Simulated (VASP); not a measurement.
OSZICAR of a VASP run on Cu:

**OSZICAR**
```
       N       E                     dE             d eps       ncg     rms          rms(c)
DAV:   1     0.144008239548E+04    0.14401E+04   -0.55668E+04  1260   0.149E+03
DAV:   2     0.916824179954E+02   -0.13484E+04   -0.13041E+04  1260   0.388E+02
DAV:   3    -0.726735879450E+02   -0.16436E+03   -0.15038E+03  1322   0.185E+02
DAV:   4    -0.798242383498E+02   -0.71507E+01   -0.70210E+01  1359   0.514E+01
DAV:   5    -0.800297705947E+02   -0.20553E+00   -0.20512E+00  1560   0.712E+00    0.318E+01
DAV:   6    -0.707176072992E+02    0.93122E+01   -0.18629E+02  1368   0.132E+02    0.169E+01
DAV:   7    -0.640819038294E+02    0.66357E+01   -0.33340E+01  1456   0.717E+01    0.446E+00
DAV:   8    -0.641862775986E+02   -0.10437E+00   -0.57727E+00  1462   0.406E+01    0.182E+00
DAV:   9    -0.641938328401E+02   -0.75552E-02   -0.13621E+00  1552   0.133E+01    0.226E+00
DAV:  10    -0.641466562175E+02    0.47177E-01   -0.20734E-01  1384   0.112E+01    0.160E+00
DAV:  11    -0.641026065490E+02    0.44050E-01   -0.19182E-01  1464   0.730E+00    0.337E-01
DAV:  12    -0.641052461663E+02   -0.26396E-02   -0.50640E-02  1504   0.320E+00    0.244E-01
DAV:  13    -0.641042203240E+02    0.10258E-02   -0.11117E-02  1343   0.166E+00    0.128E-01
DAV:  14    -0.641039206652E+02    0.29966E-03   -0.23278E-03  1679   0.672E-01    0.519E-02
DAV:  15    -0.641039805477E+02   -0.59882E-04   -0.11562E-03  1495   0.348E-01    0.543E-02
DAV:  16    -0.641041093513E+02   -0.12880E-03   -0.59855E-04  1325   0.302E-01    0.312E-02
DAV:  17    -0.641043225962E+02   -0.21324E-03   -0.34878E-04  1349   0.243E-01    0.485E-02
DAV:  18    -0.641044360274E+02   -0.11343E-03   -0.32525E-04  1381   0.233E-01    0.181E-02
DAV:  19    -0.641045289912E+02   -0.92964E-04   -0.73575E-05  1354   0.117E-01    0.211E-02
DAV:  20    -0.641045482782E+02   -0.19287E-04   -0.60868E-05  1342   0.864E-02    0.774E-03
DAV:  21    -0.641045702867E+02   -0.22008E-04   -0.12701E-05  1359   0.503E-02    0.343E-03
DAV:  22    -0.641045833351E+02   -0.13048E-04   -0.23574E-06   847   0.161E-02    0.192E-03
DAV:  23    -0.641046020086E+02   -0.18674E-04   -0.64381E-07   807   0.975E-03    0.721E-04
DAV:  24    -0.641046123882E+02   -0.10380E-04   -0.50247E-07   788   0.691E-03    0.120E-03
DAV:  25    -0.641046172377E+02   -0.48495E-05   -0.45237E-07   770   0.796E-03    0.510E-04
DAV:  26    -0.641046179825E+02   -0.74485E-06   -0.84058E-08   767   0.295E-03
   1 F= -.64104618E+02 E0= -.64103347E+02  d E =-.381168E-02
```

Problem. Which electronic solver shows in the log?

Solution. It is blocked Davidson (ALGO = Normal, or the opening steps of other solvers). The INCAR had ALGO = Normal.

Problem. Can the final energy be trusted as converged?

Solution. Only as far as the electronic loop goes: it met its threshold, which says nothing about convergence with cutoff or k-mesh (here 300 eV and 5×3×1). It stopped with EDIFF = 1E-6, NELM = 100 (PBEsol GGA, plane waves, VASP's PBE PAW potentials (set 64)).  The cell holds a wide vacuum, so values per volume refer to the whole cell.

The cell is a slab of fcc Cu with vacuum, its atoms held fixed and not relaxed.
